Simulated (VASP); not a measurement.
Wanted: the native input for a VASP 6.6.1 run.

```yaml
Task: single point
Functional: PBE
Potentials_or_basis: VASP PAW PBE potentials, release 64 (Sr_sv, Sc_sv, Zn)
Cutoff: 520 eV
k_mesh: 8 × 8 × 6
Occupations: gaussian, width 0.1 eV
Spin: no spin polarisation
Dipole_correction: no
Further_INCAR_settings: ALGO = Normal; EDIFF = 1e-07; NBANDS = 36
```

The structure of SrSc3Zn lies in POSCAR:

```
SrSc3Zn
1.0
    3.6867003574     -3.7022697937      0.0000000000
    3.6867003574      3.7022697937      0.0000000000
    0.0000000000      0.0000000000      5.8499578661
Sr Sc Zn
1 3 1
Direct
    0.0000000000      0.0000000000      0.0000000000
    0.0000000000      0.5000000000      0.5000000000
    0.5000000000      0.0000000000      0.5000000000
    0.0000000000      0.0000000000      0.5000000000
    0.5000000000      0.5000000000      0.0000000000
```

The cell was generated, and may not be a known phase.

These files were run (other wordings do the same):

INCAR

```
PREC     = Accurate       # precision mode
ENCUT    = 520            # plane-wave cutoff, eV
EDIFF    = 1E-7           # SCF threshold, eV
ISMEAR   = 0              # smearing method
SIGMA    = 0.1            # smearing width, eV
LREAL    = False          # projectors in reciprocal space
LASPH    = True           # aspherical terms in the spheres
NELM     = 100            # most SCF steps
ALGO     = Normal         # electronic algorithm
ISIF     = 2              # what is computed and relaxed
LWAVE    = False          # write WAVECAR
LCHARG   = True           # write CHGCAR
GGA      = PE             # functional
LELF     = True           # ELF
LVHAR    = True         
NBANDS   = 36             # bands
```

KPOINTS

```
regular mesh
0
Gamma
  8 8 6
```

Potentials or basis: VASP PAW PBE potentials, release 64 (Sr_sv, Sc_sv, Zn).

Launch:

```console
$ cat potpaw_PBE.64/Sr_sv/POTCAR potpaw_PBE.64/Sc_sv/POTCAR potpaw_PBE.64/Zn/POTCAR > POTCAR
$ mpirun -np 1 vasp_std > vasp.out
```

Results of the run:

The pressure is 0.0 GPa and the band gap on the k mesh is zero (an odd number of electrons rules out a gap without spin polarisation).

Run time: 13 min on 1 thread of AMD EPYC 7R43 64-Core Processor (Zen 3), with other jobs on the host, peak memory 0.56 GiB.
